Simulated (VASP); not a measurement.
# Sb2Ru (P1) in VASP: single point with PBEsol

Aim: the single point of Sb2Ru with PBEsol.

Everything below comes from runs of VASP 6.6.1. Logs are shortened: lines on timing, memory, paths and dates and some standing lists are left out, and cuts for length are marked.

## 1. The cell of the first run

The typed cell holds 3 atoms: a = 3.527 Å, b = 3.527 Å, c = 5.909 Å, α = 90.00°, β = 90.00°, γ = 120.00°.

## 2. Single point, PBEsol (atom 3 (Sb) moved 0.2 Å along x)

INCAR

```
  PREC = Accurate
  ENCUT = 520
  EDIFF = 1E-6
  ISMEAR = 0
  SIGMA = 0.05
  LREAL = False
  LASPH = True
  NELM = 60
  ALGO = Fast
  ISIF = 2
  LWAVE = False
  LCHARG = True
  GGA = PS
  LELF = True
  LVHAR = True
  NBANDS = 19
```

KPOINTS

```
regular mesh
0
Gamma
  10 10 6
```

POSCAR

```
Sb2Ru
1.0
    3.5265094451      0.0000000000      0.0000000000
   -1.7632547225      3.0540467661      0.0000000000
    0.0000000000      0.0000000000      5.9087968909
Ru Sb
1 2
Direct
    0.0000000000      0.0000000000      0.0000000000
    0.3333333333      0.6666666667      0.2866812449
    0.7233799700      0.3333333333      0.7133187551
```

Potentials or basis: VASP PAW PBE potentials, release 64 (Ru_pv, Sb).

Launch:

```bash
cat potpaw_PBE.64/Ru_pv/POTCAR potpaw_PBE.64/Sb/POTCAR > POTCAR
mpirun -np 1 vasp_std > vasp.out
```

OUTCAR:

```text
PREC = Accurate
   ENCUT = 520
   EDIFF = 1E-6
   ISMEAR = 0
   LREAL = False
   LASPH = True
   NELM = 60
   ISIF = 2
   GGA = PS

 ion  position               nearest neighbor table
   1  0.000  0.000  0.000-   3 2.52   2 2.65   2 2.65   2 2.65   3 2.66   3 2.79
   2  0.333  0.667  0.287-   1 2.65   1 2.65   1 2.65   3 3.14   3 3.25   3 3.35
   3  0.723  0.333  0.713-   1 2.52   1 2.66   1 2.79   2 3.14   2 3.25   2 3.35

  LATTYP: Found a hexagonal cell.
 ALAT       =     3.5265094451
 C/A-ratio  =     1.6755369532

  Lattice vectors:

 A1 = (   3.5265094451,   0.0000000000,   0.0000000000)
 A2 = (  -1.7632547225,   3.0540467661,   0.0000000000)
 A3 = (   0.0000000000,   0.0000000000,   5.9087968909)

Analysis of symmetry for initial positions (statically):
=====================================================================
 Subroutine PRICEL returns:
 Original cell was already a primitive cell.

 Routine SETGRP: Setting up the symmetry group for a
 hexagonal supercell.

 Subroutine GETGRP returns: Found  1 space group operations
 (whereof  1 operations were pure point group operations)
 out of a pool of 24 trial point group operations.

The static configuration has the point symmetry C_1 .

Analysis of symmetry for dynamics (positions and initial velocities):
=====================================================================
 Subroutine PRICEL returns:
 Original cell was already a primitive cell.

 Routine SETGRP: Setting up the symmetry group for a
 hexagonal supercell.

 Subroutine GETGRP returns: Found  1 space group operations
 (whereof  1 operations were pure point group operations)
 out of a pool of 24 trial point group operations.

The dynamic configuration has the point symmetry C_1 .

 Subroutine INISYM returns: Found  1 space group operations
 (whereof  1 operations are pure point group operations),
 and found     1 'primitive' translations

----------------------------------------------------------------------------------------

                                     Primitive cell

  volume of cell :      63.6385

  direct lattice vectors                    reciprocal lattice vectors
     3.526509445  0.000000000  0.000000000     0.283566517  0.163717205  0.000000000
    -1.763254722  3.054046766  0.000000000     0.000000000  0.327434410  0.000000000
     0.000000000  0.000000000  5.908796891     0.000000000  0.000000000  0.169239190

  length of vectors
     3.526509445  3.526509445  5.908796891     0.327434410  0.327434410  0.169239190

  position of ions in fractional coordinates (direct lattice)
     0.000000000  0.000000000  0.000000000
     0.333333333  0.666666667  0.286681245
     0.723379970  0.333333333  0.713318755

  ion indices of the primitive-cell ions
   primitive index   ion index
                 1           1
                 2           2
                 3           3

----------------------------------------------------------------------------------------

 KPOINTS: regular mesh

Automatic generation of k-mesh.
 Grid dimensions read from file:
 generate k-points for:   10   10    6

 Generating k-lattice:

  Cartesian coordinates                     Fractional coordinates (reciprocal lattice)
     0.028356652  0.016371720  0.000000000     0.100000000  0.000000000  0.000000000
     0.000000000  0.032743441  0.000000000     0.000000000  0.100000000  0.000000000
     0.000000000  0.000000000  0.028206532     0.000000000  0.000000000  0.166666667

  Length of vectors
     0.032743441  0.032743441  0.028206532

  Shift w.r.t. Gamma in fractional coordinates (k-lattice)
     0.000000000  0.000000000  0.000000000

 Subroutine IBZKPT returns following result:
 ===========================================

 Found    304 irreducible k-points:

 Following reciprocal coordinates:
            Coordinates               Weight
  0.000000  0.000000  0.000000      1.000000
  0.100000  0.000000  0.000000      2.000000
  0.000000  0.100000  0.000000      2.000000
 -0.100000  0.100000  0.000000      2.000000
  0.200000  0.000000  0.000000      2.000000
  0.000000  0.200000  0.000000      2.000000
[... 16 lines left out ...]
 -0.200000  0.300000  0.000000      2.000000
  0.100000  0.200000  0.000000      2.000000
 [... further k-points ...]
   k-points           NKPTS =    304   k-points in BZ     NKDIM =    304   number of bands    NBANDS=     19
   number of dos      NEDOS =    301   number of ions     NIONS =      3
   total plane-waves  NPLWV =  37632
   dimension x,y,z NGX =    28 NGY =   28 NGZ =   48
   dimension x,y,z NGXF=    56 NGYF=   56 NGZF=   96
   ions per type =               1   2
   NGX,Y,Z   is equivalent  to a cutoff of  13.20, 13.20, 13.50 a.u.
   NGXF,Y,Z  is equivalent  to a cutoff of  26.40, 26.40, 27.01 a.u.
 SYSTEM =  unknown system
   PREC   = accura    normal or accurate (medium, high low for compatibility)
   ISTART =      0    job   : 0-new  1-cont  2-samecut
   ICHARG =      2    charge: 1-file 2-atom 10-const
   ISPIN  =      1    spin polarized calculation?
   LNONCOLLINEAR =      F non collinear calculations
   LSORBIT =      F    spin-orbit coupling
   LASPH  =      T    aspherical Exc in radial PAW
   ENCUT  =  520.0 eV  38.22 Ry    6.18 a.u.   6.56  6.56 10.99*2*pi/ulx,y,z
   NELM   =     60;   NELMIN=  2; NELMDL= -5     # of ELM steps
   EDIFF  = 0.1E-05   stopping-criterion for ELM
   LREAL  =      F    real-space projection
   EDIFFG = 0.1E-04   stopping-criterion for IOM
   NSW    =      0    number of steps for IOM
   IBRION =     -1    ionic relax: 0-MD 1-quasi-New 2-CG
   NFREE  =      0    steps in history (QN), initial steepest desc. (CG)
   ISIF   =      2    stress and relaxation
   ISYM   =      2    0-nonsym 1-usesym 2-fastsym
   POTIM  = 0.5000    time-step for ionic-motion
   TEBEG  =    0.0;   TEEND  =   0.0 temperature during run
   PSTRESS=    0.0 pullay stress
   NELECT =      24.0000    total number of electrons
   NUPDOWN=      -1.0000    fix difference up-down
   EMIN   =  10.00;   EMAX   =-10.00  energy-range for DOS
   EFERMI =   0.00;   METHOD = LEGACY
   ISMEAR =     0;   SIGMA  =   0.05  broadening in eV -4-tet -1-fermi 0-gaus
   EFERMI_NEDOS =   21; number of points for ismear=-14 and -15
   IALGO  =     68    algorithm
   IMIX   =      4    mixing-type and parameters
     AMIX     =   0.40;   BMIX     =  1.00
     AMIX_MAG =   1.60;   BMIX_MAG =  1.00
  volume/ion in A,a.u.               =      21.21       143.15
  Fermi-wavevector in a.u.,A,eV,Ry     =   1.182784  2.235137 19.034240  1.398977
  Thomas-Fermi vector in A             =   2.319031
   LORBIT       =      0    0 simple, 1 ext, 2 COOP (PROOUT), +10 PAW based schemes
   GGA     = PS    functional components
   LHFCALC =     F    Hartree Fock is set to
   AEXX    =    0.0000 exact exchange contribution
   IVDW    =     0    specifies the selected vdW correction
   LEPSILON=     F    determine dielectric tensor
   LRPA    =     F    only Hartree local field effects (RPA)
 non-spin polarized calculation
 RMM-DIIS sequential band-by-band and
 Gauss-broadening in eV      SIGMA  =   0.05
  energy-cutoff  :      520.00
  volume of cell :       63.64
 maximum number of plane-waves:      1738
 NGX is ok and might be reduce to    28
   NGX = 13   NGY = 13   NGZ = 21

 number of electron      24.0000003 magnetization

 Free energy of the ion-electron system (eV)
  ---------------------------------------------------
  ext. energy  EPLUGINS =         0.00000000
  ---------------------------------------------------
  free energy    TOTEN  =       -19.06013150 eV

  energy without entropy =      -19.05676516  energy(sigma->0) =      -19.05844833

 E-fermi :   9.7697     XC(G=0): -11.3633

 val. band max:        9.7693196862   @ k =   0.3000   0.3000   0.3333
 cond. band min:       9.7709053319   @ k =   0.5000   0.4000   0.5000
 fundamental gap:      0.0015856456
 Fermi energy:         9.7696678718

 k-point     1 :       0.0000    0.0000    0.0000
  band No.  band energies     occupation
      1     -32.6202      2.00000
      2     -32.4367      2.00000
      3     -32.3945      2.00000
      4      -2.9390      2.00000
      5       0.3560      2.00000
      6       3.4667      2.00000
[... 11 lines left out ...]
     18      18.1322      0.00000
     19      18.6126      0.00000

 k-point     2 :       0.1000    0.0000    0.0000
  band No.  band energies     occupation
      1     -32.6193      2.00000
      2     -32.4379      2.00000
      3     -32.3991      2.00000
      4      -2.7774      2.00000
      5       0.4316      2.00000
      6       3.6470      2.00000
[... 11 lines left out ...]
     18      17.6688      0.00000
     19      18.9725      0.00000

 k-point     3 :       0.0000    0.1000    0.0000
  band No.  band energies     occupation
      1     -32.6192      2.00000
      2     -32.4401      2.00000
      3     -32.3972      2.00000
      4      -2.7768      2.00000
      5       0.4271      2.00000
      6       3.6507      2.00000
[... 11 lines left out ...]
     18      17.8673      0.00000
     19      18.8512      0.00000

 k-point     4 :      -0.1000    0.1000    0.0000
  band No.  band energies     occupation
      1     -32.6192      2.00000
      2     -32.4413      2.00000
      3     -32.3960      2.00000
      4      -2.7768      2.00000
      5       0.4233      2.00000
      6       3.6528      2.00000
[... 407 lines left out ...]
     18      16.8380      0.00000
     19      18.1752      0.00000

 k-point    23 :      -0.2000    0.3000    0.0000
  band No.  band energies     occupation
      1     -32.6143      2.00000
      2     -32.4642      2.00000
      3     -32.4023      2.00000
      4      -1.8343      2.00000
      5       0.7611      2.00000
      6       4.6758      2.00000
[... 11 lines left out ...]
     18      16.7780      0.00000
     19      18.2703      0.00000

 k-point    24 :       0.1000    0.2000    0.0000
  band No.  band energies     occupation
      1     -32.6147      2.00000
      2     -32.4519      2.00000
      3     -32.4136      2.00000
      4      -1.8326      2.00000
      5       0.7992      2.00000
      6       4.6384      2.00000
[... 11 lines left out ...]
     18      17.0938      0.00000
     19      18.2274      0.00000

 [... further k-points ...]

------------------------ aborting loop because EDIFF is reached ----------------------------------------

  FORCE on cell =-STRESS in cart. coord.  units (eV):
  Direction    XX          YY          ZZ          XY          YZ          ZX
  --------------------------------------------------------------------------------------
  -------------------------------------------------------------------------------------
  Total        0.2295318      0.1685371      0.4456911     -0.6952835     -0.3738316      1.3430880
  in kB        5.7787460      4.2431293     11.2208251    -17.5046208     -9.4116731     33.8138998
  external PRESSURE =       7.0809001 kB  Pullay stress =       0.0000000 kB

 VOLUME and BASIS-vectors are now :
 -----------------------------------------------------------------------------
  energy-cutoff  :      520.00
  volume of cell :       63.64
      direct lattice vectors                 reciprocal lattice vectors
     3.526509445  0.000000000  0.000000000     0.283566517  0.163717205  0.000000000
    -1.763254722  3.054046766  0.000000000     0.000000000  0.327434410  0.000000000
     0.000000000  0.000000000  5.908796891     0.000000000  0.000000000  0.169239190

 POSITION                                       TOTAL-FORCE (eV/Angst)
 -----------------------------------------------------------------------------------
      0.00000      0.00000      0.00000         0.716354     -0.183381      0.277658
     -0.00000      2.03603      1.69394         0.232664      0.016231     -0.062379
      1.96325      1.01802      4.21486        -0.949018      0.167149     -0.215278
 -----------------------------------------------------------------------------------
    total drift:                                0.000310     -0.000061      0.000031

  FREE ENERGIE OF THE ION-ELECTRON SYSTEM (eV)
  ---------------------------------------------------
  free  energy   TOTEN  =       -19.0601315024 eV

  energy  without entropy=      -19.0567651557  energy(sigma->0) =      -19.05844833
```

It took 8.7 min on 1 thread of Oxide Virtual Turin-like, shared host; peak memory 0.44 GiB.

What came out:

| Item | Value |
| --- | --- |
| Free energy | -19.0601 eV |
| Pressure | 0.7 GPa |
| Largest force | 0.987 eV/Å |
| Band gap on the k mesh | zero (bands 12 and 13 overlap by 3.65 eV) |

Forces in eV/Å, atoms in the order of the input:
```
Ru   0.716 -0.183  0.278
Sb   0.233  0.016 -0.062
Sb  -0.949  0.167 -0.215
```

Stress tensor (GPa, compression positive):
```
 0.58 -1.75  3.38
-1.75  0.42 -0.94
 3.38 -0.94  1.12
```

Caveat: the cell differs from its parent crystal (atom 3 (Sb) moved 0.2 Å along x); the PAW data sets were made with another functional, which shifts forces and pressure a little; spin-orbit coupling is left out, which moves the levels of the heavy elements.
